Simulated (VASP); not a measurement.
# AlInSb2 (I4/mcm) in VASP: relaxation of cell and atoms with PBEsol

Aim: the relaxation of cell and atoms of AlInSb2 with PBEsol.

Program: VASP 6.6.1. These are calculated values, not measurements. Logs are shortened: lines on timing, memory, paths and dates and some standing lists are left out, and cuts for length are marked.

## (1) The cell of the first run

The structure is tetragonal, space group I4/mcm (No. 140). The conventional cell has a = 8.537 Å, b = 8.537 Å, c = 7.076 Å, α = 90.00°, β = 90.00°, γ = 90.00°. Within 4.6 Å of Al (site symmetry 422) lie 2 Al at 3.54 Å and 8 Sb at 3.62 Å and 4 In at 4.27 Å. In (site symmetry -42m) has 4 Sb at 2.73 Å and 2 In at 3.54 Å within 3.6 Å. Within 3.7 Å of Sb (site symmetry m2m) lie 2 In at 2.73 Å and 4 Al at 3.62 Å.

## (2) Relaxation of cell and atoms, PBEsol

INCAR

```
SYSTEM = AlInSb2
PREC = Accurate
ENCUT = 500
EDIFF = 1E-7
ISMEAR = -1
SIGMA = 0.03
LREAL = .False.
LASPH = .True.
NELM = 120
ALGO = Normal
ISIF = 3
LWAVE = .False.
LCHARG = .False.
GGA = PS
IBRION = 2
NSW = 100
EDIFFG = -0.01
GGA_COMPAT = .False.
NELMIN = 4
```

KPOINTS

```
Automatic mesh
0
Gamma
  4 4 4
  0 0 0
```

POSCAR

```
AlInSb2
1.0
   -4.2682903500      4.2682903500      3.5380958900
    4.2682903500     -4.2682903500      3.5380958900
    4.2682903500      4.2682903500     -3.5380958900
Al In Sb
2 2 4
Direct
    0.7500000000      0.7500000000      0.0000000000
    0.2500000000      0.2500000000      0.0000000000
    0.2500000000      0.7500000000      0.5000000000
    0.7500000000      0.2500000000      0.5000000000
    0.1722588400      0.6722588400      0.8445176800
    0.6722588400      0.8277411600      0.5000000000
    0.3277411600      0.1722588400      0.5000000000
    0.8277411600      0.3277411600      0.1554823200
```

Potentials or basis: VASP PAW PBE potentials, release 64 (Al, In_d, Sb).

The run is started by

```console
> cat potpaw_PBE.64/Al/POTCAR potpaw_PBE.64/In_d/POTCAR potpaw_PBE.64/Sb/POTCAR > POTCAR
> mpirun -np 1 vasp_std > vasp.out
```

OUTCAR:

```text
SYSTEM = AlInSb2
   PREC = Accurate
   ENCUT = 500
   EDIFF = 1E-7
   ISMEAR = -1
   LREAL = .False.
   LASPH = .True.
   NELM = 120
   ISIF = 3
   GGA = PS
   IBRION = 2
   NSW = 100
   EDIFFG = -0.01
   NELMIN = 4

 ion  position               nearest neighbor table
   1  0.750  0.750  0.000-
   2  0.250  0.250  0.000-
   3  0.250  0.750  0.500-   6 2.73   7 2.73   8 2.73   5 2.73   4 3.54   4 3.54
   4  0.750  0.250  0.500-   6 2.73   7 2.73   5 2.73   8 2.73   3 3.54   3 3.54
   5  0.172  0.672  0.845-   4 2.73   3 2.73
   6  0.672  0.828  0.500-   3 2.73   4 2.73
   7  0.328  0.172  0.500-   3 2.73   4 2.73
   8  0.828  0.328  0.155-   3 2.73   4 2.73

  LATTYP: Found a body centered tetragonal cell.
 ALAT       =     8.5365807000
 C/A-ratio  =     0.8289257759

  Lattice vectors:

 A1 = (  -4.2682903500,   4.2682903500,   3.5380958900)
 A2 = (   4.2682903500,  -4.2682903500,   3.5380958900)
 A3 = (   4.2682903500,   4.2682903500,  -3.5380958900)

Analysis of symmetry for initial positions (statically):
=====================================================================
 Subroutine PRICEL returns:
 Original cell was already a primitive cell.

 Routine SETGRP: Setting up the symmetry group for a
 body centered tetragonal supercell.

 Subroutine GETGRP returns: Found 16 space group operations
 (whereof  8 operations were pure point group operations)
 out of a pool of 16 trial point group operations.

The static configuration has the point symmetry C_4h.
 The point group associated with its full space group is D_4h.

Analysis of symmetry for dynamics (positions and initial velocities):
=====================================================================
 Subroutine PRICEL returns:
 Original cell was already a primitive cell.

 Routine SETGRP: Setting up the symmetry group for a
 body centered tetragonal supercell.

 Subroutine GETGRP returns: Found 16 space group operations
 (whereof  8 operations were pure point group operations)
 out of a pool of 16 trial point group operations.

The dynamic configuration has the point symmetry C_4h.
 The point group associated with its full space group is D_4h.

 Subroutine INISYM returns: Found 16 space group operations
 (whereof  8 operations are pure point group operations),
 and found     1 'primitive' translations

----------------------------------------------------------------------------------------

                                     Primitive cell

  volume of cell :     257.8324

  direct lattice vectors                    reciprocal lattice vectors
    -4.268290350  4.268290350  3.538095890     0.000000000  0.117142921  0.141318951
     4.268290350 -4.268290350  3.538095890     0.117142921  0.000000000  0.141318951
     4.268290350  4.268290350 -3.538095890     0.117142921  0.117142921  0.000000000

  length of vectors
     6.996765506  6.996765506  6.996765506     0.183557920  0.183557920  0.165665108

  position of ions in fractional coordinates (direct lattice)
     0.750000000  0.750000000  0.000000000
     0.250000000  0.250000000  0.000000000
     0.250000000  0.750000000  0.500000000
     0.750000000  0.250000000  0.500000000
     0.172258840  0.672258840  0.844517680
     0.672258840  0.827741160  0.500000000
     0.327741160  0.172258840  0.500000000
     0.827741160  0.327741160  0.155482320

  ion indices of the primitive-cell ions
   primitive index   ion index
                 1           1
                 2           2
                 3           3
                 4           4
                 5           5
                 6           6
                 7           7
                 8           8

----------------------------------------------------------------------------------------

 KPOINTS: Automatic mesh

Automatic generation of k-mesh.
 Grid dimensions read from file:
 generate k-points for:    4    4    4

 Generating k-lattice:

  Cartesian coordinates                     Fractional coordinates (reciprocal lattice)
     0.000000000  0.029285730  0.035329738     0.250000000  0.000000000  0.000000000
     0.029285730  0.000000000  0.035329738     0.000000000  0.250000000  0.000000000
     0.029285730  0.029285730  0.000000000     0.000000000  0.000000000  0.250000000

  Length of vectors
     0.045889480  0.045889480  0.041416277

  Shift w.r.t. Gamma in fractional coordinates (k-lattice)
     0.000000000  0.000000000  0.000000000

 Subroutine IBZKPT returns following result:
 ===========================================

 Found     13 irreducible k-points:

 Following reciprocal coordinates:
            Coordinates               Weight
  0.000000  0.000000  0.000000      1.000000
  0.250000  0.000000  0.000000      8.000000
  0.500000  0.000000  0.000000      4.000000
  0.250000  0.250000  0.000000      8.000000
  0.500000  0.250000  0.000000     16.000000
 -0.250000  0.250000  0.000000      4.000000
  0.500000  0.500000  0.000000      2.000000
  0.250000  0.250000  0.250000      2.000000
 -0.250000  0.250000  0.250000      4.000000
  0.500000  0.500000  0.250000      4.000000
 -0.250000  0.500000  0.250000      8.000000
 -0.250000 -0.250000  0.250000      2.000000
  0.500000  0.500000  0.500000      1.000000
   k-points           NKPTS =     13   k-points in BZ     NKDIM =     13   number of bands    NBANDS=     31
   number of dos      NEDOS =    301   number of ions     NIONS =      8
   total plane-waves  NPLWV = 157464
   dimension x,y,z NGX =    54 NGY =   54 NGZ =   54
   dimension x,y,z NGXF=   108 NGYF=  108 NGZF=  108
   ions per type =               2   2   4
   NGX,Y,Z   is equivalent  to a cutoff of  12.83, 12.83, 12.83 a.u.
   NGXF,Y,Z  is equivalent  to a cutoff of  25.66, 25.66, 25.66 a.u.
 SYSTEM =  AlInSb2
   PREC   = accura    normal or accurate (medium, high low for compatibility)
   ISTART =      0    job   : 0-new  1-cont  2-samecut
   ICHARG =      2    charge: 1-file 2-atom 10-const
   ISPIN  =      1    spin polarized calculation?
   LNONCOLLINEAR =      F non collinear calculations
   LSORBIT =      F    spin-orbit coupling
   LASPH  =      T    aspherical Exc in radial PAW
   ENCUT  =  500.0 eV  36.75 Ry    6.06 a.u.  12.76 12.76 12.76*2*pi/ulx,y,z
   NELM   =    120;   NELMIN=  4; NELMDL= -5     # of ELM steps
   EDIFF  = 0.1E-06   stopping-criterion for ELM
   LREAL  =      F    real-space projection
   EDIFFG = -.1E-01   stopping-criterion for IOM
   NSW    =    100    number of steps for IOM
   IBRION =      2    ionic relax: 0-MD 1-quasi-New 2-CG
   NFREE  =      1    steps in history (QN), initial steepest desc. (CG)
   ISIF   =      3    stress and relaxation
   ISYM   =      2    0-nonsym 1-usesym 2-fastsym
   POTIM  = 0.5000    time-step for ionic-motion
   TEBEG  =    0.0;   TEEND  =   0.0 temperature during run
   PSTRESS=    0.0 pullay stress
   NELECT =      52.0000    total number of electrons
   NUPDOWN=      -1.0000    fix difference up-down
   EMIN   =  10.00;   EMAX   =-10.00  energy-range for DOS
   EFERMI =   0.00;   METHOD = LEGACY
   ISMEAR =    -1;   SIGMA  =   0.03  broadening in eV -4-tet -1-fermi 0-gaus
   EFERMI_NEDOS =   21; number of points for ismear=-14 and -15
   IALGO  =     38    algorithm
   IMIX   =      4    mixing-type and parameters
     AMIX     =   0.40;   BMIX     =  1.00
     AMIX_MAG =   1.60;   BMIX_MAG =  1.00
  volume/ion in A,a.u.               =      32.23       217.49
  Fermi-wavevector in a.u.,A,eV,Ry     =   0.960056  1.814244 12.540604  0.921708
  Thomas-Fermi vector in A             =   2.089307
   LORBIT       =      0    0 simple, 1 ext, 2 COOP (PROOUT), +10 PAW based schemes
   GGA     = PS    functional components
   LHFCALC =     F    Hartree Fock is set to
   AEXX    =    0.0000 exact exchange contribution
   IVDW    =     0    specifies the selected vdW correction
   LEPSILON=     F    determine dielectric tensor
   LRPA    =     F    only Hartree local field effects (RPA)
 conjugate gradient relaxation of ions
 non-spin polarized calculation
  energy-cutoff  :      500.00
  volume of cell :      257.83
 maximum number of plane-waves:      6573
 NGX is ok and might be reduce to    54
   NGX = 25   NGY = 25   NGZ = 25

--------------------------------------- Ionic step        1  -------------------------------------------

 number of electron      52.0000018 magnetization

 Free energy of the ion-electron system (eV)
  ---------------------------------------------------
  ext. energy  EPLUGINS =         0.00000000
  ---------------------------------------------------
  free energy    TOTEN  =       -27.81069261 eV

  energy without entropy =      -27.79057978  energy(sigma->0) =      -27.80063620

------------------------ aborting loop because EDIFF is reached ----------------------------------------

  FORCE on cell =-STRESS in cart. coord.  units (eV):
  Direction    XX          YY          ZZ          XY          YZ          ZX
  --------------------------------------------------------------------------------------
  -------------------------------------------------------------------------------------
  Total       -4.4981390     -4.4981390      0.6336587      0.0000000      0.0000000      0.0000000
  in kB      -27.9515536    -27.9515536      3.9375718      0.0000000      0.0000000      0.0000000
  external PRESSURE =     -17.3218452 kB  Pullay stress =       0.0000000 kB
[... 71 lines left out ...]
--------------------------------------- Ionic step        3  -------------------------------------------

 number of electron      52.0000005 magnetization

 E-fermi :   6.9391     XC(G=0):  -9.9800

 val. band max:        6.9270400318   @ k =   0.5000   0.2500   0.0000
 cond. band min:       6.9641533130   @ k =  -0.2500  -0.2500   0.2500
 fundamental gap:      0.0371132813
 Fermi energy:         6.9390786696

 k-point     1 :       0.0000    0.0000    0.0000
  band No.  band energies     occupation
      1      -7.6642      2.00000
      2      -7.6642      2.00000
      3      -7.6058      2.00000
      4      -7.5806      2.00000
      5      -7.5075      2.00000
      6      -7.5050      2.00000
[... 466 lines left out ...]
  FREE ENERGIE OF THE ION-ELECTRON SYSTEM (eV)
  ---------------------------------------------------
  free  energy   TOTEN  =       -30.4444603178 eV

  energy  without entropy=      -30.4273669966  energy(sigma->0) =      -30.43591366

 E-fermi :  12.5801     XC(G=0): -11.7315

 val. band max:       12.5792057063   @ k =   0.5000   0.5000   0.0000
 cond. band min:      12.6078602059   @ k =   0.5000   0.5000   0.2500
 fundamental gap:      0.0286544996
 Fermi energy:        12.5801499328

 k-point     1 :       0.0000    0.0000    0.0000
  band No.  band energies     occupation
      1      -2.9556      2.00000
      2      -2.9556      2.00000
      3      -2.8223      2.00000
      4      -2.7986      2.00000
      5      -2.6505      2.00000
      6      -2.6496      2.00000
[... 431 lines left out ...]
     30      15.0681      0.00000
     31      15.0681      0.00000

[... ionic steps 4 to 21 ...]

--------------------------------------- Ionic step       22  -------------------------------------------

 number of electron      52.0000008 magnetization

------------------------ aborting loop because EDIFF is reached ----------------------------------------
[... 79 lines left out ...]
--------------------------------------- Ionic step       24  -------------------------------------------

 number of electron      52.0000008 magnetization

 Free energy of the ion-electron system (eV)
  ---------------------------------------------------
  ext. energy  EPLUGINS =         0.00000000
  ---------------------------------------------------
  free energy    TOTEN  =       -31.21695829 eV

  energy without entropy =      -31.20517407  energy(sigma->0) =      -31.21106618

 E-fermi :   8.1539     XC(G=0): -10.3600

 val. band max:        8.0949619720   @ k =   0.0000   0.0000   0.0000
 cond. band min:       8.1598385570   @ k =   0.5000   0.2500   0.0000
 fundamental gap:      0.0648765851
 Fermi energy:         8.1539104407

 k-point     1 :       0.0000    0.0000    0.0000
  band No.  band energies     occupation
      1      -6.4840      2.00000
      2      -6.4840      2.00000
      3      -6.4499      2.00000
      4      -6.4189      2.00000
      5      -6.3808      2.00000
      6      -6.3752      2.00000
[... 466 lines left out ...]
  FREE ENERGIE OF THE ION-ELECTRON SYSTEM (eV)
  ---------------------------------------------------
  free  energy   TOTEN  =       -31.2169582924 eV

  energy  without entropy=      -31.2051740709  energy(sigma->0) =      -31.21106618

 reached required accuracy - stopping structural energy minimisation
```

Wall time 47 min (1 thread of Oxide Virtual Turin-like, shared host); peak memory 0.46 GiB.

Results:

* Free energy: -31.2170 eV
* Relaxed volume: 24.05 Å³/atom
* Relaxed cell: a = 6.313 Å, b = 6.313 Å, c = 6.313 Å, α = 112.23°, β = 112.23°, γ = 104.08°
* Space group after relaxing (to 0.1 Å): I4/mcm (No. 140)
* Energy gained by relaxing: 425.8 meV/atom
* Ionic steps: 24
* Pressure after relaxing: 0.0 GPa
* Largest force after relaxing: 0.004 eV/Å
* Band gap on the k mesh: zero (bands 26 and 27 overlap by 1.04 eV)

Forces in eV/Å, atoms in the order of the input:
```
Al   0.000  0.000  0.000
Al   0.000  0.000  0.000
In   0.000  0.000  0.000
In   0.000  0.000  0.000
Sb  -0.003 -0.003  0.000
Sb   0.003 -0.003  0.000
Sb  -0.003  0.003  0.000
Sb   0.003  0.003  0.000
```

The path:
```
step  energy change (eV)  largest force (eV/Å)  pressure (GPa)  volume (Å³)
   1              0.0000                1.7000           -1.73       257.83
   2             -0.7777                1.5510           -2.07       244.97
   3             -2.6338                1.1754           -0.53       208.05
   4              1.0499                0.1130           37.38       142.16
   5             -2.6988                1.3571            3.68       193.11
   6             -2.3680                0.7509           13.34       167.43
   7             -2.7853                1.1485            6.94       181.95
   8             -3.2196                0.4687            3.52       186.27
   9             -3.3609                0.1754            1.54       189.52
  10             -3.3947                0.0004           -1.13       195.95
  11             -3.3957                0.0085           -0.96       195.50
  12             -3.4046                0.0245            0.09       192.52
  13             -3.4018                0.0167           -0.55       194.20
  14             -3.4057                0.0093           -0.17       193.15
  15             -3.4056                0.0155           -0.08       192.93
  16             -3.4057                0.0174           -0.02       192.73
  17             -3.4057                0.0186            0.02       192.59
  18             -3.4057                0.0189            0.03       192.56
  19             -3.4058                0.0181            0.03       192.57
  20             -3.4059                0.0156            0.01       192.58
  21             -3.4060                0.0101           -0.02       192.61
  22             -3.4061                0.0087           -0.02       192.59
  23             -3.4062                0.0045           -0.02       192.53
  24             -3.4063                0.0037           -0.01       192.40
```

Final structure:
```
Al In Sb
1.0
    -3.51945    3.51945    3.88335
     3.51945   -3.51945    3.88335
     3.51945    3.51945   -3.88335
Al In Sb
2 2 4
Cartesian
  0.0000 0.0000 5.8250
  0.0000 0.0000 1.9417
  3.5195 0.0000 1.9417
  0.0000 3.5195 1.9417
  5.1499 1.6304 0.0000
  1.8890 1.6304 3.8833
  1.6304 1.8890 0.0000
  -1.6304 1.8890 3.8833
```

Levels at points of the mesh, in eV from the Fermi level:
```tsv
k point	band 24	band 25	band 26	band 27	band 28	band 29
(0.00, 0.00, 0.00)	-1.97	-1.67	-0.06	-0.06	1.81	2.51
(0.50, 0.00, 0.00)	-1.26	-1.07	-1.07	0.60	0.60	1.35
(0.50, 0.50, 0.00)	-1.12	-0.91	-0.57	-0.51	-0.11	0.67
(0.50, 0.50, 0.50)	-0.82	0.52	0.52	1.52	1.52	1.80
```

Caveat: the volume moved by over 15 % at a fixed basis, so the end points are rough; the PAW data sets were made with another functional, which shifts forces and pressure a little; spin-orbit coupling is left out, which moves the levels of the heavy elements.

The gap in the log of VASP goes by the Fermi energy; the results here count the filled bands.